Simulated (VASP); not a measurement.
A convergence study with VASP on Sn (beta): a few settings are varied, all else stays as given below, so the limit is that of these other settings. The cell's lengths are 1 % over those of the tabulated start and one atom is moved, so it is off equilibrium.

```
Sn
1.0
   -2.94415     2.94415     1.60590
    2.94415    -2.94415     1.60590
    2.94415     2.94415    -1.60590
Sn
2
Cartesian
  2.94415   0.00000   0.80295
  0.06060   0.00000   0.00000
```

Calculation: PBE GGA, VASP's PBE PAW potentials (set 64) (plane waves; VASP 6.6.1). The last row used: LREAL = Auto, 600 eV cut-off, 10×10×10 Γ-centred mesh, first-order Methfessel-Paxton smearing of 0.10 eV, potentials Sn_d.

```
setting                                        E (eV/atom)  pressure (GPa)  largest force (eV/Å)  plane waves
---------------------------------------------  -----------  --------------  --------------------  -----------
ENCUT = 300, LREAL = .FALSE., PREC = Normal        -3.7996            0.65                 0.221          673
ENCUT = 400, LREAL = .FALSE., PREC = Normal        -3.7997            1.03                 0.220         1029
ENCUT = 500, LREAL = .FALSE., PREC = Normal        -3.7997            1.06                 0.220         1432
ENCUT = 600, LREAL = .FALSE., PREC = Normal        -3.7997            1.09                 0.220         1886
ENCUT = 300, LREAL = .FALSE., PREC = Accurate      -3.7994            0.65                 0.220          673
ENCUT = 400, LREAL = .FALSE., PREC = Accurate      -3.7997            1.03                 0.220         1029
ENCUT = 500, LREAL = .FALSE., PREC = Accurate      -3.7997            1.05                 0.220         1432
ENCUT = 600, LREAL = .FALSE., PREC = Accurate      -3.7997            1.09                 0.220         1886
ENCUT = 300, LREAL = Auto, PREC = Normal           -3.7999            0.67                 0.221          673
ENCUT = 400, LREAL = Auto, PREC = Normal           -3.8003               …                     …         1029
ENCUT = 500, LREAL = Auto, PREC = Normal           -3.8033            1.02                 0.230         1432
ENCUT = 600, LREAL = Auto, PREC = Normal           -3.8021            1.01                 0.215         1886
ENCUT = 300, LREAL = Auto, PREC = Accurate         -3.8003            0.66                 0.219          673
ENCUT = 400, LREAL = Auto, PREC = Accurate         -3.7998            1.03                 0.220         1029
ENCUT = 500, LREAL = Auto, PREC = Accurate         -3.8003            1.05                 0.219         1432
ENCUT = 600, LREAL = Auto, PREC = Accurate         -3.8022            1.08                 0.227         1886
```

Problem. Some entries are withheld; estimate them from the other rows. Real-space projection (LREAL = Auto) scatters the forces by up to about 0.01 eV/Å here, so their last digit can't be predicted.

Solution. 
- ENCUT = 400, LREAL = Auto, PREC = Normal, pressure (GPa): 1.04
- ENCUT = 400, LREAL = Auto, PREC = Normal, largest force (eV/Å): 0.218

The compound is Sn in the beta structure. The cell was not relaxed at this level, forces remain on its atoms.
